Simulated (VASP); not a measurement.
VASP runs on SiNi (space group Pnma) share one base input (LDA (Ceperley-Alder, Perdew-Zunger), plane waves, VASP's LDA PAW potentials (set 64)) and change the settings named in each case.

INCAR:
```
ISMEAR = -1
PREC = Accurate
LMAXMIX = 4
LCHARG = .FALSE.
LASPH = .TRUE.   # aspherical one-centre terms
ISIF = 2   # forces and stress, cell fixed
SYSTEM = SiNi
NELM = 100   # most electronic steps
EDIFF = 1E-6
ALGO = Normal
ENCUT = 300   # plane-wave cut-off (eV)
LREAL = .FALSE.
SIGMA = 0.1   # width (eV)
LWAVE = .FALSE.
```

POSCAR:
```
SiNi
1
    5.0438510000     0.0000000000     0.0000000000
    0.0000000000     3.2581950000     0.0000000000
    0.0000000000     0.0000000000     5.4639540000
Si Ni
4 4
Direct
  0.8210900000   0.7500000000   0.5823200000
  0.1789100000   0.2500000000   0.4176800000
  0.6789100000   0.2500000000   0.0823200000
  0.3210900000   0.7500000000   0.9176800000
  0.5079500000   0.2500000000   0.6885200000
  0.4920500000   0.7500000000   0.3114800000
  0.9920500000   0.7500000000   0.1885200000
  0.0079500000   0.2500000000   0.8114800000
```

KPOINTS:
```
Regular mesh
0
G
 6 9 5
```

POTCAR, in this order: Si Ni (LDA.64 set). Program: vasp_std.

Q: The input is changed, and against the base run the energy per atom (σ→0) rises by 0.552 eV/atom; the pressure drops by 119.19 GPa; the largest force increases by 0.162 eV/Å. Which change was made?
(A) EDIFF = 1E-03
(B) SIGMA = 0.3, KPOINTS 5×8×5 Γ-centred mesh
(C) GGA = RP, IVDW = 11, POTCAR Si Ni (PBE.64 set)
(D) ENCUT = 180

A: D, ENCUT = 180

At this cut-off the stress carries a Pulay error, which pulls relaxed volumes low.

The structure comes from a computed database's SiNi entry. The cell was not relaxed at this level, forces remain on its atoms, and it may have been scaled. The run is not spin-polarised, so no magnetic state was tried.
